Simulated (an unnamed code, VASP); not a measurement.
# C ((9,9) graphene nanotube bundle) in two plane-wave programs

Aim: how closely do two programs agree when they are given the same cell, functional and k mesh? The structure shown is the start of the unnamed-code relaxation below; VASP solves that cell, so the two are compared at the walk's first step.

Main program and level: unnamed code; plane waves, with VASP 6.6.1 beside it; PBE with D4.

### 1. Starting point

The cell holds 108 atoms: 108 C. Cell: a = 15.190 Å, b = 15.194 Å, c = 7.295 Å, α = 90.0°, β = 90.0°, γ = 120.0°. It derives from C (graphene). Graphene sheet (a = 2.46 A) rolled into an (9,9) tube of diameter 12.21 A, 3 periods, hexagonal bundle with 3.3 A between walls; (so at first; earlier steps may have moved the atoms), displaced by a Gaussian of 0.02 A. The structure's axis is c.

### 2. The unnamed code: relaxation, PBE with D4

The unnamed code runs on its default PAW (the set named soft_2) files.

The two programs are compared at the cell with which this relaxation starts, whose forces are those of its first step.

input.yaml

```yaml
crystal:
  lattice:
    - [15.19014, -0.00283, -0.00494]
    - [-7.59752, 13.1578, 0.00616]
    - [-0.00236, 0.00203, 7.29464]
  atoms:
    - { symbol: C, position: [0.42286, 0.05254, 0.16696] }
    - { symbol: C, position: [0.44173, 0.10536, 0.00023] }
    - { symbol: C, position: [0.4618, 0.20675, 8.0e-05] }
    - { symbol: C, position: [0.46195, 0.25323, 0.16666] }
    - { symbol: C, position: [0.44237, 0.33487, 0.16649] }
    - { symbol: C, position: [0.42378, 0.36906, 0.99973] }
    - { symbol: C, position: [0.37029, 0.42298, 0.3329] }
    - { symbol: C, position: [0.33634, 0.44186, 0.16615] }
    - { symbol: C, position: [0.25504, 0.46197, 0.166] }
    - { symbol: C, position: [0.20869, 0.46211, 0.99927] }
    - { symbol: C, position: [0.10745, 0.44253, 0.99916] }
    - { symbol: C, position: [0.05465, 0.42394, 0.16578] }
    - { symbol: C, position: [0.94721, 0.37044, 0.16572] }
    - { symbol: C, position: [0.89437, 0.33648, 0.33238] }
    - { symbol: C, position: [0.79293, 0.25515, 0.33236] }
    - { symbol: C, position: [0.74645, 0.2088, 0.16571] }
    - { symbol: C, position: [0.66481, 0.10754, 0.16577] }
    - { symbol: C, position: [0.63063, 0.05475, 0.99916] }
    - { symbol: C, position: [0.57674, 0.94734, 0.99926] }
    - { symbol: C, position: [0.55788, 0.89451, 0.16599] }
    - { symbol: C, position: [0.53779, 0.79311, 0.16615] }
    - { symbol: C, position: [0.53764, 0.74663, 0.99957] }
    - { symbol: C, position: [0.55722, 0.66499, 0.99974] }
    - { symbol: C, position: [0.57581, 0.63081, 0.16651] }
    - { symbol: C, position: [0.62929, 0.57689, 0.16668] }
    - { symbol: C, position: [0.66323, 0.55799, 0.0001] }
    - { symbol: C, position: [0.74452, 0.53786, 0.00024] }
    - { symbol: C, position: [0.79087, 0.53773, 0.16697] }
    - { symbol: C, position: [0.89212, 0.5573, 0.16708] }
    - { symbol: C, position: [0.94492, 0.57593, 0.00045] }
[... 72 atom lines left out ...]
    - { symbol: C, position: [0.05236, 0.62945, 0.66718] }
    - { symbol: C, position: [0.10521, 0.6634, 0.83386] }
    - { symbol: C, position: [0.20664, 0.74473, 0.83385] }
    - { symbol: C, position: [0.25312, 0.79109, 0.0005] }
    - { symbol: C, position: [0.33478, 0.89234, 0.00045] }
    - { symbol: C, position: [0.36895, 0.94512, 0.83373] }
kpoints:
  mp_grid: { grid: [1, 1, 2] }
hamiltonian:
  xc: pbe
  dispersion: d4
scf:
  occupations: { method: gaussian, width: 0.025 }
output:
  forces: true
  eigenvalues: true
  stress: true
relax:
  f_tol: 0.05
  max_steps: 70
```

The run is started by

```console
$ dft run input.yaml --threads 4 --pin off --max-ram 8192MiB --backend cpu --events-out ev --progress --plain --runs-dir out
```

Numbers of over 12 decimals in the logs are rounded to 6 here.

Output:

```text
Warning: at least one further symmetry operation maps every atom of the structure, as the run holds it, onto an atom to within 2.91e-5 (fractional), and is not used: no operation is sought that the atoms, as the run holds them, miss by more than 2.00e-5, twice crystal.symmetry.tolerance (1.0e-5). The run uses 1 unitary operations. The run imposes no operation that its atoms and lattice do not hold. Figures that only  [...]
Warning: output.stress: scf.convergence.dr2_threshold = 1e-7 eV (the SCF's general default) is looser than the 1.08e-8 eV advised for a printed stress (1e-10 eV for each atom of the cell: 108). What an SCF threshold leaves in a stress goes as its square root, and in the free energy as the threshold itself, and one threshold admits the most on a small cell: [figures from the program's tests cut] Every solve of this ru [...]
Engine: dft, aarch64-unknown-linux-gnu
Pseudopotentials: kind: paw
Pseudopotential: C, paw, valence charge 4, recommended cutoff 420 eV (normal), C.paw
Functional definition: PBE
  parameter kappa = 0.804
  parameter beta = 0.066725
  exchange = pbe_x(kappa = kappa, mu = beta*pi^2/3)
  correlation = pbe_c(beta = beta)
Crystal: 108 atoms, lattice volume = 1457.814 Å³
Basis set: ecut = 420 eV, 28487 PW (Γ), exchange–correlation on 216×216×100 points (8 copies of the dense FFT grid, shifted against one another)
Bands: 324, of which v1, the nominal top of the filled ones, is band 216 counted from 1 (215 counted from 0)
Symmetry: 1 space group operations
Space group: P1 (ITA 1), of the structure as read, at distance tolerance 1.1e-4 Å
k-points: 2
Non-local potential: C, projectors of the file, l = 0: 2, l = 1: 2, l = 2: 1
PAW form: soft (Blöchl's): semilocal exchange-correlation on the pseudo side does not see the compensation charge
PAW one-centre angular grid: C, 110 points (default); XC on 64 Gauss nodes
Initial density: superposition of atomic densities (neutral atoms: chi_scale 0, normalization atom), corrected by the library's trained network
Initial wavefunctions: pseudopotential atomic-orbital guess
Functional: x = pbe(κ = 0.804, μ = 0.219515), c = pbe(β = 0.066725)
SCF iter   1: F=—  HF=-27108.960948 eV  |F-HF|=—  |Δ(HF+E_count)|=         —  Δρ=4.17e-3  dr2=7.15e-1  ethr=1.77e-3  ⟨swp⟩=7.0  Hψ=3078  notcnv=0  defer=156
preconditioner: auto → Resta (q_TF=auto, 2.228 Å⁻¹)  ε∞=2.7  [insulator: Δε(μ)=0.249 eV  Ē_g=15.442 eV  σ=0.025 eV  W_gap=1.00  n_scr=268 (ndim 8)  ℏωp=20.2 eV  f_vac=0.364  D(μ)=0.00/eV (n_scr^D=0)  ε∞_Penn≈2.7  vacuum switching on, ρ_ref=1.7e-2 e/Å³]
SCF iter   2: F=—  HF=-27108.834375 eV  |F-HF|=—  |Δ(HF+E_count)|=   1.27e-1  Δρ=1.80e-3  dr2=6.78e-2  ethr=1.66e-4  ⟨swp⟩=2.0  Hψ=945  notcnv=0  defer=206
SCF iter   3: F=—  HF=-27108.835903 eV  |F-HF|=—  |Δ(HF+E_count)|=   1.53e-3  Δρ=6.92e-4  dr2=9.43e-3  ethr=1.57e-5  ⟨swp⟩=2.0  Hψ=778  notcnv=0  defer=206
SCF iter   4: F=—  HF=-27108.838382 eV  |F-HF|=—  |Δ(HF+E_count)|=   2.48e-3  Δρ=2.76e-4  dr2=1.39e-3  ethr=2.18e-6  ⟨swp⟩=2.0  Hψ=742  notcnv=0  defer=206
SCF iter   5: F=—  HF=-27108.839735 eV  |F-HF|=—  |Δ(HF+E_count)|=   1.35e-3  Δρ=5.85e-5  dr2=6.98e-5  ethr=3.21e-7  ⟨swp⟩=2.0  Hψ=845  notcnv=0  defer=206
SCF iter   6: F=—  HF=-27108.839812 eV  |F-HF|=—  |Δ(HF+E_count)|=   7.72e-5  Δρ=4.34e-5  dr2=2.06e-4  ethr=1.45e-8  ⟨swp⟩=26.0  Hψ=5918  notcnv=0
SCF iter   7: F=-27108.839784 eV  HF=-27108.839785 eV  |F-HF|=1.20e-6  |Δ(HF+E_count)|=   2.70e-5  Δρ=1.05e-5  dr2=2.61e-6  ethr=1.45e-8  ⟨swp⟩=9.0  Hψ=2661  notcnv=0
[...]
- { symbol: C, position: [0.445214, 0.105874, 0.00022181] }
    - { symbol: C, position: [0.465690, 0.208007, 7.463949120104845e-5] }
    - { symbol: C, position: [0.465885, 0.255062, 0.166656] }
    - { symbol: C, position: [0.446129, 0.337189, 0.166488] }
    - { symbol: C, position: [0.427297, 0.371763, 0.999730] }
    - { symbol: C, position: [0.373555, 0.426117, 0.332899] }
    - { symbol: C, position: [0.339303, 0.445341, 0.166149] }
    - { symbol: C, position: [0.257658, 0.465850, 0.166002] }
    - { symbol: C, position: [0.210793, 0.466061, 0.999266] }
    - { symbol: C, position: [0.108892, 0.446323, 0.999161] }
    - { symbol: C, position: [0.055468, 0.427491, 0.165782] }
    - { symbol: C, position: [0.947338, 0.373731, 0.165725] }
    - { symbol: C, position: [0.893851, 0.339466, 0.332379] }
    - { symbol: C, position: [0.791682, 0.257782, 0.332370] }
    - { symbol: C, position: [0.744618, 0.210906, 0.165721] }
    - { symbol: C, position: [0.662483, 0.108986, 0.165782] }
    - { symbol: C, position: [0.627917, 0.055570, 0.999166] }
    - { symbol: C, position: [0.573588, 0.947467, 0.999270] }
    - { symbol: C, position: [0.554379, 0.893994, 0.166005] }
    - { symbol: C, position: [0.533902, 0.791860, 0.166154] }
    - { symbol: C, position: [0.533706, 0.744805, 0.999573] }
    - { symbol: C, position: [0.553458, 0.662675, 0.999738] }
    - { symbol: C, position: [0.572286, 0.628102, 0.166503] }
    - { symbol: C, position: [0.626020, 0.573743, 0.166668] }
[...]
- { symbol: C, position: [0.890684, 0.553537, 0.833740] }
    - { symbol: C, position: [0.944102, 0.572370, 0.667114] }
    - { symbol: C, position: [0.052236, 0.626139, 0.667173] }
    - { symbol: C, position: [0.105726, 0.660411, 0.833854] }
    - { symbol: C, position: [0.207891, 0.742095, 0.833850] }
    - { symbol: C, position: [0.254959, 0.788970, 0.00050114] }
    - { symbol: C, position: [0.337099, 0.890888, 0.000446112] }
    - { symbol: C, position: [0.371669, 0.944299, 0.833728] }
```

The job ended after 81 s (4 threads of Arm Neoverse V1, shared host; peak memory 4.5 GiB).

Reading the cycles: dr2 is the Hartree energy of the density residual (eV), the measure of convergence; HF is the Harris–Foulkes estimate of the energy, which meets the free energy F at convergence.

### 3. VASP: single point, PBE with D4, start cell, pair 1

The same cell, functional, mesh and smearing now go to VASP, with its own data sets.

Lines of VASP's logs that name or quote its potential files are left out.

INCAR

```
SYSTEM = C
PREC = Accurate
ENCUT = 520
EDIFF = 1E-06
NELM = 120
ISMEAR = 0
SIGMA = 0.025
LREAL = Auto
ALGO = Normal
GGA = PE
IVDW = 13
NBANDS = 296
LORBIT = 11
LWAVE = .FALSE.
LCHARG = .FALSE.
ISIF = 2
LASPH = .TRUE.
GGA_COMPAT = .FALSE.
EFERMI = MIDGAP
KPAR = 2
```

POSCAR

```
C
1.0
   15.1901400000     -0.0028300000     -0.0049400000
   -7.5975200000     13.1578000000      0.0061600000
   -0.0023600000      0.0020300000      7.2946400000
C
108
Direct
    0.4228578904      0.0525377426      0.1669516182
    0.4417314252      0.1053600386      0.0002220537
    0.4618112583      0.2067592432      0.0000769118
    0.4619557173      0.2532307087      0.1666578237
    0.4423658852      0.3348663092      0.1664887978
    0.4237796584      0.3690545921      0.9997294948
    0.3702878358      0.4229781666      0.3329033843
    0.3363387376      0.4418573930      0.1661575721
    0.2550369227      0.4619623425      0.1659987142
    0.2086899858      0.4621014732      0.9992585035
    0.1074460077      0.4425323718      0.9991607697
    0.0546499622      0.4239316705      0.1657763168
    0.9472086395      0.3704393985      0.1657222249
    0.8943699227      0.3364782128      0.3323671648
    0.7929313701      0.2551535446      0.3323580056
    0.7464467555      0.2087987909      0.1657044871
    0.6648067678      0.1075434265      0.1657666924
    0.6306367609      0.0547533097      0.9991479678
    0.5767364983      0.9473402598      0.9992579203
    0.5578779776      0.8945111260      0.1659938981
    0.5377940961      0.7931169851      0.1661527417
    0.5376464320      0.7466320924      0.9995700112
    0.5572196344      0.6649939550      0.9997390279
    0.5758149800      0.6308107401      0.1665029024
    0.6292867121      0.5768820924      0.1666760456
    0.6632307327      0.5579909572      0.0000949284
    0.7445302603      0.5378682751      0.0002446606
    0.7908690145      0.5377233176      0.1669739038
    0.8921209365      0.5573126861      0.1670807649
    0.9449136023      0.5759268147      0.0004578929
[... 72 atom lines left out ...]
    0.0523591585      0.6294494878      0.6671786287
    0.1052037887      0.6634023150      0.8338652054
    0.2066360953      0.7447320521      0.8338515083
    0.2531188460      0.7910900985      0.0005068505
    0.3347813681      0.8923378670      0.0004492365
    0.3689528988      0.9451196250      0.8337282384
```

KPOINTS

```
Automatic mesh
0
Gamma
1 1 2
0 0 0
```

Potentials, in the order of the species: C (PBE family, release 64).

The run is started by

```console
$ mpirun -np 8 vasp_std
```

Output:

```text
[banner, memory and clock lines left out]
running    8 mpi-ranks, on    1 nodes
[...]
|                                                                             |
|           W    W    AA    RRRRR   N    N  II  N    N   GGGG   !!!           |
|           W    W   A  A   R    R  NN   N  II  NN   N  G    G  !!!           |
|           W    W  A    A  R    R  N N  N  II  N N  N  G       !!!           |
|           W WW W  AAAAAA  RRRRR   N  N N  II  N  N N  G  GGG   !            |
|           WW  WW  A    A  R   R   N   NN  II  N   NN  G    G                |
|           W    W  A    A  R    R  N    N  II  N    N   GGGG   !!!           |
|                                                                             |
|     For optimal performance we recommend to set                             |
|       NCORE = 2 up to number-of-cores-per-socket                            |
|     NCORE specifies how many cores store one orbital (NPAR=cpu/NCORE).      |
|     This setting can greatly improve the performance of VASP for DFT.       |
[...]
|                                                                             |
|        The reciprocal lattice is triclinic,                                 |
|        whereas your k-lattice is base-centered monoclinic.                  |
|                                                                             |
|     Results are often still useful ...                                      |
|                                                                             |

 POSCAR, INCAR and KPOINTS ok, starting setup
[...]
entering main loop
       N       E                     dE             d eps       ncg     rms          rms(c)
DAV:   1     0.261889861545E+04    0.26189E+04   -0.20682E+05  1200   0.130E+03
DAV:   2    -0.744156692518E+03   -0.33631E+04   -0.31964E+04  1568   0.307E+02
DAV:   3    -0.105296879543E+04   -0.30881E+03   -0.30497E+03  1416   0.913E+01
DAV:   4    -0.106164313057E+04   -0.86743E+01   -0.86362E+01  1536   0.171E+01
[...]
DAV:  18    -0.988002431656E+03   -0.56740E-04   -0.22956E-06   960   0.213E-03    0.994E-04
DAV:  19    -0.988002433245E+03   -0.15893E-05   -0.13652E-07   832   0.732E-04    0.760E-04
DAV:  20    -0.988002433652E+03   -0.40631E-06   -0.42247E-08   792   0.405E-04
   1 F= -.10032996E+04 E0= -.10032996E+04  d E =-.774368E-11
```

From OUTCAR (step 3):

```text
  FREE ENERGIE OF THE ION-ELECTRON SYSTEM (eV)
  ---------------------------------------------------
  free  energy   TOTEN  =     -1003.2996180695 eV

  energy  without entropy=    -1003.2996180695  energy(sigma->0) =    -1003.29961807
```

The run ends at a pressure of 5.95 GPa, with forces up to 0.14 eV/Å.

### 4. Side by side

Known differences besides the potentials themselves: the cutoff is 420 eV in the unnamed code and 520 eV in VASP (PREC = Accurate, projectors in real space). Total energies have different zeros and are not compared.

Forces on 10 of the 108 atoms, those with the largest forces and the largest differences (eV/Å; atoms numbered as in POSCAR):

| atom | unnamed code x, y, z | VASP x, y, z |
| --- | --- | --- |
| C2 | 0.097, 0.053, -0.006 | 0.099, 0.068, -0.001 |
| C3 | 0.131, 0.028, 0.001 | 0.142, 0.025, 0.000 |
| C21 | -0.129, -0.025, -0.001 | -0.137, -0.032, -0.002 |
| C26 | -0.011, -0.111, -0.002 | 0.002, -0.119, 0.001 |
| C27 | -0.040, -0.121, -0.001 | -0.046, -0.133, -0.001 |
| C39 | 0.130, 0.023, 0.000 | 0.142, 0.025, 0.000 |
| C63 | -0.044, -0.126, -0.003 | -0.046, -0.133, -0.001 |
| C75 | 0.128, 0.026, 0.002 | 0.142, 0.025, 0.000 |
| C97 | -0.056, -0.084, 0.001 | -0.071, -0.092, 0.000 |
| C99 | -0.040, -0.124, -0.003 | -0.046, -0.133, -0.001 |

The forces differ by 5.6 meV/Å r.m.s., which is 7.9 % of the r.m.s. force of 0.071 eV/Å (both taken over all components). Where the cell holds vacuum, a pressure given here is an average over it and none of the material.

### 5. The unnamed code: relaxation, PBE with D4

The two programs are compared at the cell with which this relaxation starts, whose forces are those of its first step.

The structure compared here is the start of the unnamed-code relaxation; VASP solves that cell, so the two are compared at the walk's first step.

input.yaml: that of step 2 with these lines changed.

```diff
@@ -2,5 +2,5 @@
   lattice:
-    - [15.19014, -0.00283, -0.00494]
-    - [-7.59752, 13.1578, 0.00616]
-    - [-0.00236, 0.00203, 7.29464]
+    - [15.0319, -0.0028, -0.00489]
+    - [-7.51837, 13.02073, 0.00609]
+    - [-0.00233, 0.00201, 7.21865]
   atoms:
```

The run is started by

```console
$ dft run input.yaml --threads 4 --pin off --max-ram 8192MiB --backend cpu --events-out ev --progress --plain --runs-dir out
```

Output:

```text
[...]
Crystal: 108 atoms, lattice volume = 1412.728 Å³
Basis set: ecut = 420 eV, 27599 PW (Γ), exchange–correlation on 216×216×100 points (8 copies of the dense FFT grid, shifted against one another)
Bands: 324, of which v1, the nominal top of the filled ones, is band 216 counted from 1 (215 counted from 0)
Symmetry: 1 space group operations
[...]
k-points: 2
[...]
- { symbol: C, position: [0.471862, 0.257422, 0.166655] }
    - { symbol: C, position: [0.450341, 0.339065, 0.166490] }
    - { symbol: C, position: [0.430541, 0.373497, 0.999732] }
    - { symbol: C, position: [0.376558, 0.428436, 0.332902] }
    - { symbol: C, position: [0.342639, 0.448851, 0.166149] }
    - { symbol: C, position: [0.261847, 0.471667, 0.166003] }
[...]
- { symbol: C, position: [0.209528, 0.737934, 0.833851] }
    - { symbol: C, position: [0.257302, 0.785371, 0.000501804] }
    - { symbol: C, position: [0.338961, 0.888567, 0.000442533] }
    - { symbol: C, position: [0.373393, 0.942806, 0.833724] }
```

Wall time 1.8 min (4 threads of Arm Neoverse V1, shared host); peak memory 4.4 GiB.

### 6. VASP: single point, PBE with D4, start cell, pair 2

The same cell, functional, mesh and smearing now go to VASP, with its own data sets.

INCAR is that of step 3.

POSCAR

```
C
1.0
   15.0319000000     -0.0028000000     -0.0048900000
   -7.5183700000     13.0207300000      0.0060900000
   -0.0023300000      0.0020100000      7.2186500000
C
108
Direct
    0.4228560429      0.0525376392      0.1669561222
    0.4417304067      0.1053601756      0.0002218908
    0.4618088305      0.2067541197      0.0000806863
    0.4619520846      0.2532312054      0.1666562909
    0.4423644544      0.3348660674      0.1664864152
    0.4237813782      0.3690587076      0.9997356001
    0.3702867705      0.4229766182      0.3328994722
    0.3363396824      0.4418547283      0.1661534783
    0.2550350649      0.4619615873      0.1660029380
    0.2086901544      0.4621025459      0.9992620444
    0.1074431215      0.4425324736      0.9991637921
    0.0546513990      0.4239329503      0.1657746015
    0.9472107538      0.3704412698      0.1657224744
    0.8943671275      0.3364762322      0.3323669913
    0.7929306750      0.2551532946      0.3323622673
    0.7464454747      0.2087993772      0.1657043718
    0.6648048151      0.1075432480      0.1657668156
    0.6306348497      0.0547532650      0.9991527073
    0.5767366714      0.9473413812      0.9992636112
    0.5578801056      0.8945114257      0.1659909345
    0.5377950300      0.7931174773      0.1661506051
    0.5376475345      0.7466350143      0.9995773110
    0.5572215138      0.6649950315      0.9997333287
    0.5758173040      0.6308100712      0.1665026166
    0.6292855492      0.5768793548      0.1666720709
    0.6632336324      0.5579912584      0.0001009024
    0.7445283480      0.5378690385      0.0002422135
    0.7908702970      0.5377252643      0.1669761810
    0.8921205784      0.5573106961      0.1670836580
    0.9449162906      0.5759283996      0.0004520564
[... 72 atom lines left out ...]
    0.0523612144      0.6294507998      0.6671800624
    0.1052034104      0.6634027814      0.8338665801
    0.2066370497      0.7447334020      0.8338482074
    0.2531207753      0.7910901354      0.0005037906
    0.3347819892      0.8923385876      0.0004506025
    0.3689530857      0.9451206343      0.8337336939
```

KPOINTS is that of step 3.

The run is started by

```console
$ mpirun -np 8 vasp_std
```

Output:

```text
[banner, memory and clock lines left out]
running    8 mpi-ranks, on    1 nodes
[...]
[... a notice as in an earlier step ...]

 LDA part: xc-table for (Slater+PW92), standard interpolation
 [... a notice as in an earlier step ...]

 POSCAR, INCAR and KPOINTS ok, starting setup
[...]
entering main loop
       N       E                     dE             d eps       ncg     rms          rms(c)
DAV:   1     0.265509887759E+04    0.26551E+04   -0.20868E+05  1200   0.130E+03
DAV:   2    -0.752311442184E+03   -0.34074E+04   -0.32407E+04  1536   0.311E+02
DAV:   3    -0.105739824699E+04   -0.30509E+03   -0.30126E+03  1408   0.917E+01
DAV:   4    -0.106572165735E+04   -0.83234E+01   -0.82815E+01  1504   0.169E+01
[...]
DAV:  18    -0.985000696561E+03   -0.56391E-04   -0.21688E-06   984   0.212E-03    0.102E-03
DAV:  19    -0.985000698089E+03   -0.15279E-05   -0.14229E-07   848   0.747E-04    0.766E-04
DAV:  20    -0.985000698459E+03   -0.37001E-06   -0.40788E-08   800   0.414E-04
   1 F= -.10007228E+04 E0= -.10007228E+04  d E =-.924665E-12
```

Hardware: 8 MPI ranks of Intel Xeon Platinum 8559C (Emerald Rapids), shared host.

OUTCAR, selected parts (step 6):

```text
  FREE ENERGIE OF THE ION-ELECTRON SYSTEM (eV)
  ---------------------------------------------------
  free  energy   TOTEN  =     -1000.7227512070 eV

  energy  without entropy=    -1000.7227512070  energy(sigma->0) =    -1000.72275121
```

The run ends at a pressure of 12.45 GPa, with forces up to 0.28 eV/Å.

(Part 1 of 2 ends here.)

[Lines on the potential files, build, host, timing and source positions are cut from VASP's logs without a mark.]

[Logs are printed without paths, hosts, clocks, repeated set-up lines and the standing remarks that a program may print on its own settings, such as how far it seeks lower states.]

[Hosts, paths, dates, database ids (printed as entryN), source tags and the programs' standing remarks are cut or masked in the printed files.]

[VASP runs that did not converge can be left out without a line of their own.]
